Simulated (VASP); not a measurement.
All values below come from PBEsol GGA, VASP's PBE PAW potentials (set 64) (plane waves; VASP).

Input for VASP

POSCAR:
```
ZrB2
1
    3.1675200000     0.0000000000     0.0000000000
    0.0000000000     3.5523900000     0.0000000000
    0.0000000000     0.0000000000    26.0582000000
Zr B
4 8
Direct
  0.7536940000   0.0031020000   0.3419690000
  0.2443030000   0.0024190000   0.4469580000
  0.7469880000   0.0007870000   0.5530360000
  0.2455710000  -0.0022490000   0.6587780000
  0.2494120000   0.4977820000   0.3776020000
  0.2488300000   0.4937110000   0.3071690000
  0.7534180000   0.4988030000   0.4815710000
  0.7496070000   0.5069450000   0.4119890000
  0.2544400000   0.4958980000   0.5878750000
  0.2569800000   0.4946970000   0.5165770000
  0.7589600000   0.5015550000   0.6936840000
  0.7377980000   0.5065490000   0.6227770000
```

**INCAR**
```
# general
SYSTEM  = ZrB2
PREC    = Accurate
ENCUT   = 400
LREAL   = .FALSE.
LASPH   = .TRUE.   # aspherical one-centre terms

# electronic loop
EDIFF   = 1E-6
NELM    = 100
ALGO    = Normal   # blocked Davidson
LMAXMIX = 4

# smearing
ISMEAR  = 1   # Methfessel-Paxton
SIGMA   = 0.05   # width (eV)

# functional
GGA     = PS   # PBEsol

# ions
ISIF    = 2   # forces and stress, cell fixed

# output
LWAVE   = .FALSE.
LCHARG  = .FALSE.
```

### KPOINTS
```
Automatic mesh
0
Gamma
4 4 1
0 0 0
```

POTCAR, in this order: Zr_sv B (PBE.64 set). Program: vasp_std.

What VASP printed:

File OUTCAR:
```
 ion  position               nearest neighbor table
   1  0.754  0.003  0.342-   6 2.51   5 2.53   6 2.53   8 2.54   5 2.55   8 2.56   5 2.56   6 2.56
                             5 2.58   6 2.58   2 3.15   2 3.18
   2  0.244  0.002  0.447-   7 2.52  10 2.52   5 2.52   8 2.53   7 2.54   5 2.55   8 2.55   8 2.55
                             7 2.55  10 2.56   8 2.57   7 2.57   1 3.15   1 3.18   3 3.18   3 3.19
   3  0.747  0.001  0.553-   9 2.52  12 2.53  10 2.53   9 2.54   9 2.55  12 2.56  10 2.56  10 2.57
                             7 2.57   9 2.57   7 2.58  10 2.60   4 3.18   4 3.18   2 3.18   2 3.19
   4  0.246  0.998  0.659-  11 2.51  12 2.52  11 2.53  12 2.55   9 2.56  12 2.56  11 2.56   9 2.57
                            11 2.58  12 2.59   3 3.18   3 3.18
   5  0.249  0.498  0.378-   8 1.82   8 1.82   6 1.84   2 2.52   1 2.53   2 2.55   1 2.55   1 2.56
                             1 2.58
   6  0.249  0.494  0.307-   5 1.84   1 2.51   1 2.53   1 2.56   1 2.58
   7  0.753  0.499  0.482-   8 1.81  10 1.82  10 1.84   2 2.52   2 2.54   2 2.55   3 2.57   2 2.57
                             3 2.58
   8  0.750  0.507  0.412-   7 1.81   5 1.82   5 1.82   2 2.53   1 2.54   2 2.55   2 2.55   1 2.56
                             2 2.57
   9  0.254  0.496  0.588-  12 1.78  10 1.86  12 1.87   3 2.52   3 2.54   3 2.55   4 2.56   4 2.57
                             3 2.57
  10  0.257  0.495  0.517-   7 1.82   7 1.84   9 1.86   2 2.52   3 2.53   3 2.56   2 2.56   3 2.57
                             3 2.60
  11  0.759  0.502  0.694-  12 1.85   4 2.51   4 2.53   4 2.56   4 2.58
  12  0.738  0.507  0.623-   9 1.78  11 1.85   9 1.87   4 2.52   3 2.53   4 2.55   3 2.56   4 2.56
                             4 2.59
  LATTYP: Found a simple orthorhombic cell.
 ALAT       =     3.1675200000
 B/A-ratio  =     1.1215051523
 C/A-ratio  =     8.2266883871
 Subroutine PRICEL returns:
 Original cell was already a primitive cell.
 Subroutine GETGRP returns: Found  1 space group operations
The static configuration has the point symmetry C_1 .
The dynamic configuration has the point symmetry C_1 .
 Subroutine INISYM returns: Found  1 space group operations
 Subroutine IBZKPT returns following result:
 Found     10 irreducible k-points:

 Following reciprocal coordinates:
            Coordinates               Weight
  0.000000  0.000000  0.000000      1.000000
  0.250000  0.000000  0.000000      2.000000
  0.500000  0.000000  0.000000      1.000000
  0.000000  0.250000  0.000000      2.000000
  0.250000  0.250000  0.000000      2.000000
  0.250000 -0.250000  0.000000      2.000000
  0.500000  0.250000  0.000000      2.000000
  0.000000  0.500000  0.000000      1.000000
  0.250000  0.500000  0.000000      2.000000
  0.500000  0.500000  0.000000      1.000000
   k-points           NKPTS =     10   k-points in BZ     NKDIM =     10   number of bands    NBANDS=     43
   number of dos      NEDOS =    301   number of ions     NIONS =     12
   total plane-waves  NPLWV = 103680
   dimension x,y,z NGX =    24 NGY =   24 NGZ =  180
   dimension x,y,z NGXF=    48 NGYF=   48 NGZF=  360
   ions per type =               4   8
   PREC   = accura    normal or accurate (medium, high low for compatibility)
   ISTART =      0    job   : 0-new  1-cont  2-samecut
   ICHARG =      2    charge: 1-file 2-atom 10-const
   ISPIN  =      1    spin polarized calculation?
   LNONCOLLINEAR =      F non collinear calculations
   LSORBIT =      F    spin-orbit coupling
   INIWAV =      1    electr: 0-lowe 1-rand  2-diag
   ENCUT  =  400.0 eV  29.40 Ry    5.42 a.u.   5.17  5.79 42.49*2*pi/ulx,y,z
   NELM   =    100;   NELMIN=  2; NELMDL= -5     # of ELM steps
   EDIFF  = 0.1E-05   stopping-criterion for ELM
   LREAL  =      F    real-space projection
   NLSPLINE    = F    spline interpolate recip. space projectors
   LMAXMIX     =    4 max onsite mixed and CHGCAR
   VOSKOWN=      0    Vosko Wilk Nusair interpolation
   EDIFFG = 0.1E-04   stopping-criterion for IOM
   NSW    =      0    number of steps for IOM
   NBLOCK =      1;   KBLOCK =      1    inner block; outer block
   IBRION =     -1    ionic relax: 0-MD 1-quasi-New 2-CG
   NFREE  =      0    steps in history (QN), initial steepest desc. (CG)
   ISIF   =      2    stress and relaxation
   ISYM   =      2    0-nonsym 1-usesym 2-fastsym
...
```

**OSZICAR**
```
       N       E                     dE             d eps       ncg     rms          rms(c)
DAV:   1     0.594277632309E+03    0.59428E+03   -0.32623E+04   980   0.123E+03
DAV:   2    -0.508726881168E+02   -0.64515E+03   -0.63591E+03  1070   0.382E+02
DAV:   3    -0.103781672559E+03   -0.52909E+02   -0.52485E+02  1304   0.918E+01
DAV:   4    -0.109247028080E+03   -0.54654E+01   -0.54540E+01  1448   0.251E+01
DAV:   5    -0.109673073336E+03   -0.42605E+00   -0.42598E+00  1312   0.553E+00    0.409E+01
DAV:   6    -0.990085541096E+02    0.10665E+02   -0.40718E+01   983   0.252E+01    0.164E+01
DAV:   7    -0.994276602495E+02   -0.41911E+00   -0.12392E+01  1309   0.133E+01    0.518E+00
DAV:   8    -0.989602401652E+02    0.46742E+00   -0.60988E+00  1141   0.848E+00    0.297E+00
DAV:   9    -0.991816086239E+02   -0.22137E+00   -0.58612E+00  1221   0.850E+00    0.206E+00
DAV:  10    -0.988701104675E+02    0.31150E+00   -0.31789E+00  1192   0.598E+00    0.837E-01
DAV:  11    -0.988585431076E+02    0.11567E-01   -0.31559E-01  1088   0.191E+00    0.544E-01
DAV:  12    -0.988532754772E+02    0.52676E-02   -0.41673E-02  1120   0.602E-01    0.311E-01
DAV:  13    -0.988531921037E+02    0.83374E-04   -0.17444E-02  1120   0.341E-01    0.272E-01
DAV:  14    -0.988530937842E+02    0.98320E-04   -0.21784E-02  1168   0.246E-01    0.172E-01
DAV:  15    -0.988528966696E+02    0.19711E-03   -0.66402E-03  1117   0.176E-01    0.811E-02
DAV:  16    -0.988532390100E+02   -0.34234E-03   -0.30274E-03  1021   0.990E-02    0.802E-02
DAV:  17    -0.988536979257E+02   -0.45892E-03   -0.38892E-04   992   0.670E-02    0.654E-02
DAV:  18    -0.988540194572E+02   -0.32153E-03   -0.21045E-04  1096   0.538E-02    0.206E-02
DAV:  19    -0.988542906991E+02   -0.27124E-03   -0.11287E-04   976   0.283E-02    0.326E-02
DAV:  20    -0.988543886549E+02   -0.97956E-04   -0.16102E-05   813   0.155E-02    0.275E-02
DAV:  21    -0.988544320190E+02   -0.43364E-04   -0.14604E-04   888   0.210E-02    0.673E-03
DAV:  22    -0.988544685374E+02   -0.36518E-04   -0.59051E-06   744   0.817E-03    0.151E-02
DAV:  23    -0.988544974708E+02   -0.28933E-04   -0.34333E-06   677   0.906E-03    0.451E-03
DAV:  24    -0.988545066638E+02   -0.91930E-05   -0.98897E-07   638   0.397E-03    0.184E-03
DAV:  25    -0.988545275467E+02   -0.20883E-04   -0.93793E-07   650   0.267E-03    0.832E-04
DAV:  26    -0.988545398345E+02   -0.12288E-04   -0.69208E-07   650   0.156E-03    0.137E-03
DAV:  27    -0.988545431845E+02   -0.33500E-05   -0.95859E-08   502   0.961E-04    0.101E-03
DAV:  28    -0.988545455070E+02   -0.23225E-05   -0.18519E-07   545   0.100E-03    0.382E-04
DAV:  29    -0.988545458099E+02   -0.30282E-06   -0.26106E-08   502   0.497E-04
   1 F= -.98854546E+02 E0= -.98853378E+02  d E =-.350209E-02
```

### OUTCAR
```
------------------------ aborting loop because EDIFF is reached ----------------------------------------
  FORCE on cell =-STRESS in cart. coord.  units (eV):
  Direction    XX          YY          ZZ          XY          YZ          ZX
  --------------------------------------------------------------------------------------
  Total       -8.5784888    -10.6253628     -3.0875560     -0.0181939      0.0719554      0.1767160
  in kB      -46.8745327    -58.0590508    -16.8710068     -0.0994149      0.3931782      0.9656107
  external PRESSURE =     -40.6015301 kB  Pullay stress =       0.0000000 kB
  volume of cell :      293.21
      direct lattice vectors                 reciprocal lattice vectors
     3.167520000  0.000000000  0.000000000     0.315704400  0.000000000  0.000000000
     0.000000000  3.552390000  0.000000000     0.000000000  0.281500624  0.000000000
     0.000000000  0.000000000 26.058200000     0.000000000  0.000000000  0.038375636
 POSITION                                       TOTAL-FORCE (eV/Angst)
 -----------------------------------------------------------------------------------
      2.38734      0.01102      8.91110        -0.176407     -0.158813     -1.718997
      0.77383      0.00859     11.64692         0.354654     -0.107007      0.296055
      2.36610      0.00280     14.41112         0.208479     -0.107750     -0.454270
      0.77785      3.54440     17.16657         0.067609      0.166766      1.497315
      0.79002      1.76832      9.83963         0.041480      0.206242     -0.535017
      0.78817      1.75385      8.00427         0.049194      0.107721      1.693598
      2.38647      1.77194     12.54887        -0.114722      0.113480      0.215863
      2.37440      1.80087     10.73569        -0.032892     -0.232891      0.161552
      0.80594      1.76162     15.31896        -0.471800      0.150858     -0.218371
      0.81399      1.75736     13.46107        -0.298926      0.154573      0.391050
      2.40402      1.78172     18.07616        -0.196518     -0.013686     -1.788588
      2.33699      1.79946     16.22845         0.569849     -0.279491      0.459809
 -----------------------------------------------------------------------------------
    total drift:                                0.000011     -0.000078      0.000186
  FREE ENERGIE OF THE ION-ELECTRON SYSTEM (eV)
  ---------------------------------------------------
  free  energy   TOTEN  =       -98.8545458099 eV

  energy  without entropy=      -98.8510437166  energy(sigma->0) =      -98.85337845
```
(Selected blocks of OUTCAR.)

At this cut-off the stress carries a Pulay error, which pulls relaxed volumes low. The cell holds a wide vacuum, so values per volume refer to the whole cell.

The cell is a slab cut from bulk ZrB2 (AlB2 type), four Zr layers thick, with vacuum. Its atoms are slightly displaced at random and not relaxed, so the forces are not those of a relaxed surface.
